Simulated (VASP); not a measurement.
# LiPrO2 (Pmmn) in VASP: single point with PBE

Aim: the single point of LiPrO2 with PBE.

Program: VASP 6.6.1. These are calculated values, not measurements. Logs are shortened: lines on timing, memory, paths and dates and some standing lists are left out, and cuts for length are marked.

## (1) The cell of the first run

The structure is orthorhombic, space group Pmmn (No. 59). The conventional cell has a = 3.212 Å, b = 5.241 Å, c = 6.595 Å, α = 90.00°, β = 90.00°, γ = 90.00°. Li (site symmetry mm2) has 6 O at 2.50 to 2.63 Å and 2 Li at 3.21 Å and 2 Pr at 3.30 Å within 3.3 Å. Pr (site symmetry mm2) has 6 O at 2.12 to 2.63 Å within 2.8 Å. Within 2.8 Å of O (site symmetry mm2) lie 2 Pr at 2.12 Å and 4 Li at 2.50 to 2.63 Å and 1 O at 2.77 Å. Within 2.8 Å of O (site symmetry mm2) lie 4 Pr at 2.12 to 2.63 Å and 2 Li at 2.50 Å and 1 O at 2.77 Å.

## (2) Single point, PBE, collinear spin

POSCAR

```
LiPrO2
1.0
    3.2116002100      0.0000000000      0.0000000000
    0.0000000000      6.5950040800      0.0000000000
    0.0000000000      0.0000000000      5.2411845400
Li Pr O
2 2 4
Direct
    0.0000000000      0.5000000000      0.0000000000
    0.5000000000      0.7500000000      0.5000000000
    0.0000000000      0.0000000000      0.0000000000
    0.5000000000      0.2500000000      0.5000000000
    0.0000000000      0.4600000000      0.5000000000
    0.5000000000      0.2100000000      0.0000000000
    0.5000000000      0.7900000000      0.0000000000
    0.0000000000      0.0400000000      0.5000000000
```

INCAR.step1

```
SYSTEM = LiPrO2
PREC = Accurate ; ENCUT = 520
EDIFF = 1E-6 ; ISMEAR = -1
SIGMA = 0.0214 ; LREAL = .False.
LASPH = .True. ; NELM = 150
ALGO = Normal ; ISIF = 2
LWAVE = .False. ; LCHARG = .True.
ISPIN = 2 ; MAGMOM = 0.01 0.01 1.87 1.87 -0.03 -0.05 -0.03 -0.05
LMAXMIX = 6 ; GGA = PE
NBANDS = 42
```

KPOINTS.step1

```
Automatic mesh
0
Gamma
  6 3 4
  0 0 0
```

INCAR.step2

```
SYSTEM = LiPrO2
PREC = Accurate ; ENCUT = 520
EDIFF = 1E-6 ; ISMEAR = -5
SIGMA = 0.0214 ; LREAL = .False.
LASPH = .True. ; NELM = 150
ALGO = Normal ; ISIF = 2
LWAVE = .False. ; LCHARG = .False.
ISPIN = 2 ; MAGMOM = 0.01 0.01 1.87 1.87 -0.03 -0.05 -0.03 -0.05
LORBIT = 10 ; LMAXMIX = 6
GGA = PE ; NEDOS = 2001
ICHARG = 11
```

KPOINTS.step2

```
Automatic mesh
0
Gamma
  9 5 6
  0 0 0
```

Potentials or basis: VASP PAW PBE potentials, release 64 (Li_sv, Pr, O).

The run is started by

```bash
$ cat potpaw_PBE.64/Li_sv/POTCAR potpaw_PBE.64/Pr/POTCAR potpaw_PBE.64/O/POTCAR > POTCAR
$ cp INCAR.step1 INCAR
$ cp KPOINTS.step1 KPOINTS
$ mpirun -np 1 vasp_std > vasp.out
$ cp INCAR.step2 INCAR
$ cp KPOINTS.step2 KPOINTS
$ mpirun -np 1 vasp_std > vasp.out
```

OUTCAR:

```text
SYSTEM = LiPrO2
   PREC = Accurate
   ENCUT = 520
   EDIFF = 1E-6
   ISMEAR = -5
   LREAL = .False.
   LASPH = .True.
   NELM = 150
   ISIF = 2
   ISPIN = 2
   LORBIT = 10
   GGA = PE
   ICHARG = 11

 ion  position               nearest neighbor table
   1  0.000  0.500  0.000-
   2  0.500  0.750  0.500-
   3  0.000  0.000  0.000-   6 2.12   7 2.12   6 2.12   7 2.12   8 2.63   8 2.63   4 3.49   4 3.49
                             4 3.49   4 3.49
   4  0.500  0.250  0.500-   5 2.12   8 2.12   5 2.12   8 2.12   6 2.63   6 2.63   3 3.49   3 3.49
                             3 3.49   3 3.49
   5  0.000  0.460  0.500-   4 2.12   4 2.12
   6  0.500  0.210  0.000-   3 2.12   3 2.12   4 2.63   4 2.63
   7  0.500  0.790  0.000-   3 2.12   3 2.12
   8  0.000  0.040  0.500-   4 2.12   4 2.12   3 2.63   3 2.63

  LATTYP: Found a simple orthorhombic cell.
 ALAT       =     3.2116002100
 B/A-ratio  =     1.6319542276
 C/A-ratio  =     2.0534947219

  Lattice vectors:

 A1 = (  -3.2116002100,   0.0000000000,   0.0000000000)
 A2 = (   0.0000000000,   0.0000000000,   5.2411845400)
 A3 = (   0.0000000000,   6.5950040800,   0.0000000000)

Analysis of symmetry for initial positions (statically):
=====================================================================
 Subroutine PRICEL returns:
 Original cell was already a primitive cell.

 Routine SETGRP: Setting up the symmetry group for a
 simple orthorhombic supercell.

 Subroutine GETGRP returns: Found  8 space group operations
 (whereof  4 operations were pure point group operations)
 out of a pool of  8 trial point group operations.

The static configuration has the point symmetry C_2v.
 The point group associated with its full space group is D_2h.

Analysis of symmetry for dynamics (positions and initial velocities):
=====================================================================
 Subroutine PRICEL returns:
 Original cell was already a primitive cell.

 Routine SETGRP: Setting up the symmetry group for a
 simple orthorhombic supercell.

 Subroutine GETGRP returns: Found  8 space group operations
 (whereof  4 operations were pure point group operations)
 out of a pool of  8 trial point group operations.

The dynamic configuration has the point symmetry C_2v.
 The point group associated with its full space group is D_2h.

Analysis of structural, dynamic, and magnetic symmetry:
[... 169 lines left out ...]
  ---------------------------------------------------
  free energy    TOTEN  =       -52.39089860 eV

  energy without entropy =      -52.39089860  energy(sigma->0) =      -52.39089860

 E-fermi :   6.8442     XC(G=0): -10.0328

 val. band max:        6.8449016241   @ k =   0.2222   0.0000   0.0000
 cond. band min:       6.8421536434   @ k =   0.3333   0.2000   0.3333
 fundamental gap:     -0.0027479807
 Fermi energy:         6.8441558178

 spin component 1

 k-point     1 :       0.0000    0.0000    0.0000
  band No.  band energies     occupation
      1     -41.8295      1.00000
      2     -41.8271      1.00000
      3     -29.3777      1.00000
      4     -29.1196      1.00000
      5     -15.3849      1.00000
      6     -15.2175      1.00000
[... 901 lines left out ...]
     34       7.3782      0.00000
     35       7.4660      0.00000

 [... further k-points ...]

 spin component 2

 k-point     1 :       0.0000    0.0000    0.0000
  band No.  band energies     occupation
      1     -41.8314      1.00000
      2     -41.8289      1.00000
      3     -29.4529      1.00000
      4     -29.1930      1.00000
      5     -15.4514      1.00000
      6     -15.2825      1.00000
[... 901 lines left out ...]
     34       7.2655      0.00000
     35       7.3430      0.00000

 [... further k-points ...]

------------------------ aborting loop because EDIFF is reached ----------------------------------------

  FORCE on cell =-STRESS in cart. coord.  units (eV):
  Direction    XX          YY          ZZ          XY          YZ          ZX
  --------------------------------------------------------------------------------------
  -------------------------------------------------------------------------------------
  Total       27.2699431     13.5679203     -3.4464178      0.0000000      0.0000000      0.0000000
  in kB      393.5761895    195.8203709    -49.7407712      0.0000000      0.0000000      0.0000000
  external PRESSURE =     179.8852631 kB  Pullay stress =       0.0000000 kB

 VOLUME and BASIS-vectors are now :
 -----------------------------------------------------------------------------
  energy-cutoff  :      520.00
  volume of cell :      111.01
      direct lattice vectors                 reciprocal lattice vectors
     3.211600210  0.000000000  0.000000000     0.311371259  0.000000000  0.000000000
     0.000000000  6.595004080  0.000000000     0.000000000  0.151629929  0.000000000
     0.000000000  0.000000000  5.241184540     0.000000000  0.000000000  0.190796564

 POSITION                                       TOTAL-FORCE (eV/Angst)
 -----------------------------------------------------------------------------------
      0.00000      3.29750      0.00000         0.000000      0.178139      0.000000
      1.60580      4.94625      2.62059         0.000000     -0.178139      0.000000
      0.00000      0.00000      0.00000         0.000000     -1.373630      0.000000
      1.60580      1.64875      2.62059         0.000000      1.373630      0.000000
      0.00000      3.03370      2.62059         0.000000      3.444038      0.000000
      1.60580      1.38495      0.00000         0.000000      3.954237      0.000000
      1.60580      5.21005      0.00000         0.000000     -3.444038      0.000000
      0.00000      0.26380      2.62059         0.000000     -3.954237      0.000000
 -----------------------------------------------------------------------------------
    total drift:                                0.000000     -0.000000     -0.000000

  FREE ENERGIE OF THE ION-ELECTRON SYSTEM (eV)
  ---------------------------------------------------
  free  energy   TOTEN  =       -52.3908985992 eV

  energy  without entropy=      -52.3908985992  energy(sigma->0) =      -52.39089860

 total charge

# of ion       s       p       d       f       tot
--------------------------------------------------
    1        2.001   0.028   0.000   0.000   2.029
    2        2.001   0.028   0.000   0.000   2.029
    3        1.964   5.438   0.700   2.166  10.268
    4        1.964   5.438   0.700   2.166  10.268
    5        1.582   3.443   0.000   0.000   5.025
    6        1.583   3.467   0.000   0.000   5.050
    7        1.582   3.443   0.000   0.000   5.025
    8        1.583   3.467   0.000   0.000   5.050
--------------------------------------------------
tot         14.261  24.752   1.400   4.333  44.745

 magnetization (x)

# of ion       s       p       d       f       tot
--------------------------------------------------
    1       -0.000  -0.001   0.000   0.000  -0.001
    2       -0.000  -0.001   0.000   0.000  -0.001
    3        0.000  -0.004  -0.021  -0.041  -0.066
    4        0.000  -0.004  -0.021  -0.041  -0.066
    5        0.000   0.005   0.000   0.000   0.005
    6       -0.000   0.011   0.000   0.000   0.010
    7        0.000   0.005   0.000   0.000   0.005
    8       -0.000   0.011   0.000   0.000   0.010
--------------------------------------------------
tot         -0.000   0.022  -0.042  -0.083  -0.103
```

It took 25 min on 1 thread of AMD EPYC 9R45 (Zen 5), shared host; peak memory 0.47 GiB.

What came out:

- Net moment: -0.27 μB per cell
- Site moments: Li -0.00; Pr -0.07; O +0.01 μB
- Valence electrons inside the program's atomic spheres: Li 2.03; Pr 10.27; O 5.03, 5.05 (each value once)

Levels at points of the mesh, in eV from the Fermi level:
Spin up:
```tsv
k point	band 25	band 26	band 27	band 28	band 29	band 30	band 31	band 32
(0.00, 0.00, 0.00)	-4.12	-3.97	-0.43	-0.26	0.14	0.27	0.37	0.39
(0.00, 0.00, 0.50)	-4.07	-4.07	-0.43	-0.43	0.26	0.26	0.48	0.48
```
Spin down:
| k point | band 26 | band 27 | band 28 | band 29 | band 30 | band 31 |
| --- | --- | --- | --- | --- | --- | --- |
| (0.00, 0.00, 0.00) | -3.96 | 0.09 | 0.09 | 0.12 | 0.17 | 0.25 |
| (0.00, 0.00, 0.50) | -4.06 | 0.13 | 0.13 | 0.16 | 0.16 | 0.19 |

Caveat: the cutoff is under 1.25 times the usual one of these potentials, so pressure, stress and relaxed cells hold a basis-set (Pulay) error; the magnetic or orbital state may not be the lowest; spin-orbit coupling is left out, which moves the levels of the heavy elements; semilocal functionals describe open f shells poorly, which spoils levels, moments and volumes.
